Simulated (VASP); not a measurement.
The cell holds one BeTe (zinc blende) (110) slab, with vacuum along c, ions free to move until forces fall under 0.03 eV/Å, no reconstruction beyond this cell, dipole correction on. Ionisation potential and electron affinity count from the cell's own band edges, surface states included.

Input:

```yaml
crystal:
  lattice:
    - [5.66866, 0.00000, 0.00000]
    - [0.00000, 4.00835, 0.00000]
    - [0.00000, 0.00000, 31.13638]
  atoms:
    - { symbol: Be, position: [0.94002, 0.00000, 0.70999] }
    - { symbol: Be, position: [0.51364, 0.50000, 0.66348] }
    - { symbol: Be, position: [0.01004, 0.00000, 0.59607] }
    - { symbol: Be, position: [0.51132, 0.50000, 0.53269] }
    - { symbol: Be, position: [0.01132, 0.00000, 0.46731] }
    - { symbol: Be, position: [0.51004, 0.50000, 0.40393] }
    - { symbol: Be, position: [0.01364, 0.00000, 0.33652] }
    - { symbol: Be, position: [0.44002, 0.50000, 0.29001] }
    - { symbol: Te, position: [0.26274, 0.00000, 0.66086] }
    - { symbol: Te, position: [0.74269, 0.50000, 0.73077] }
    - { symbol: Te, position: [0.26076, 0.00000, 0.53193] }
    - { symbol: Te, position: [0.75880, 0.50000, 0.59737] }
    - { symbol: Te, position: [0.25880, 0.00000, 0.40263] }
    - { symbol: Te, position: [0.76076, 0.50000, 0.46807] }
    - { symbol: Te, position: [0.24269, 0.00000, 0.26923] }
    - { symbol: Te, position: [0.76274, 0.50000, 0.33914] }
```

Calculation: PBE GGA, VASP's PBE PAW potentials (set 64) (plane waves; VASP 6.6.1). Numerical set-up: 400 eV cut-off, 4×5×1 Γ-centred mesh, Gaussian smearing of 0.050 eV, potentials Be Te.

Slab and bulk use different k-meshes, so the surface energy is good to a few per cent at best.

Task: Predict its surface energy, ionisation potential, electron affinity.

Result: 
```
Property                  Result
--------------------  ----------
surface energy        0.42 J/m^2
ionisation potential     5.23 eV
electron affinity        3.43 eV
```

The cell is a thin slab with vacuum, built from BeTe (zinc blende): (110) face.
